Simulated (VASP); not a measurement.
VASP runs on PbO2 (space group P4_2/mnm) share one base input (PBE GGA, plane waves, VASP's PBE PAW potentials (set 64)) and change the settings named in each case.

### POSCAR
```
PbO2
1
    5.0628910000     0.0000000000     0.0000000000
    0.0000000000     5.0628910000     0.0000000000
    0.0000000000     0.0000000000     3.4553620000
Pb O
2 4
Direct
  0.0000000000   0.0000000000   0.0000000000
  0.5000000000   0.5000000000   0.5000000000
  0.3074300000   0.3074300000   0.0000000000
  0.6925700000   0.6925700000   0.0000000000
  0.1925700000   0.8074300000   0.5000000000
  0.8074300000   0.1925700000   0.5000000000
```

### INCAR
```
# general
SYSTEM   =  PbO2
PREC     =  Accurate
ENCUT    =  400
LREAL    =  .False.
LASPH    =  .True.

# electronic loop
EDIFF    =  1E-6
NELM     =  100
ALGO     =  Normal
LMAXMIX  =  4

# smearing
ISMEAR   =  0
SIGMA    =  0.2

# functional
GGA      =  PE

# ions
ISIF     =  2

# output
LWAVE    =  .False.
LCHARG   =  .False.
```

KPOINTS:
```
kpoints
0
Gamma
5 5 7
```

POTCAR, in this order: Pb_d O (PBE.64 set). Program: vasp_std.

```
change                                                                                                                                                              E(σ→0) (eV/atom)  pressure (GPa)  largest force (eV/Å)  −TS (eV)
------------------------------------------------------------------------------------------------------------------------------------------------------------------  ----------------  --------------  --------------------  --------
base run                                                                                                                                                                     -5.3199           -4.29                 0.043   -0.0111
GGA = PS                                                                                                                                                                     -5.6771             ___                   ___       ___
GGA_COMPAT = .FALSE., LNONCOLLINEAR = .TRUE., LSORBIT = .TRUE., MAGMOM = 0.0 0.0 0.0 0.0 0.0 0.0 0.0 0.0 0.0 0.0 0.0 0.0 0.0 0.0 0.0 0.0 0.0 0.0, program vasp_ncl           -5.4377             ___                   ___       ___
KPOINTS 1×1×1 Γ-centred mesh                                                                                                                                                 -4.2212           24.14                 1.374   -0.2355
```

Problem. Complete the blanks.

Solution. 
- GGA = PS, pressure (GPa): -9.51
- GGA = PS, largest force (eV/Å): 0.099
- GGA = PS, −TS (eV): -0.0117
- GGA_COMPAT = .FALSE., LNONCOLLINEAR = .TRUE., LSORBIT = .TRUE., MAGMOM = 0.0 0.0 0.0 0.0 0.0 0.0 0.0 0.0 0.0 0.0 0.0 0.0 0.0 0.0 0.0 0.0 0.0 0.0, program vasp_ncl, pressure (GPa): -4.54
- GGA_COMPAT = .FALSE., LNONCOLLINEAR = .TRUE., LSORBIT = .TRUE., MAGMOM = 0.0 0.0 0.0 0.0 0.0 0.0 0.0 0.0 0.0 0.0 0.0 0.0 0.0 0.0 0.0 0.0 0.0 0.0, program vasp_ncl, largest force (eV/Å): 0.053
- GGA_COMPAT = .FALSE., LNONCOLLINEAR = .TRUE., LSORBIT = .TRUE., MAGMOM = 0.0 0.0 0.0 0.0 0.0 0.0 0.0 0.0 0.0 0.0 0.0 0.0 0.0 0.0 0.0 0.0 0.0 0.0, program vasp_ncl, −TS (eV): -0.0109

Energies of different potentials or functionals have different zeros.  Unless said otherwise, spin-orbit coupling is left out, though it shifts the bands of the heavy elements here. At 400 eV the pressure can carry a Pulay error.

Left out are runs that ran out of time, are held back, or changed the cell or the kind of run, fixed moments of cells without a moment, rows past the twelfth, gaps on odd meshes, pressures of charged cells and columns that move by less than the noise.

The structure comes from a computed database's PbO2 entry; how it stands against other phases isn't given here. The cell was not relaxed at this level, its lattice was scaled by up to 2.5 %.
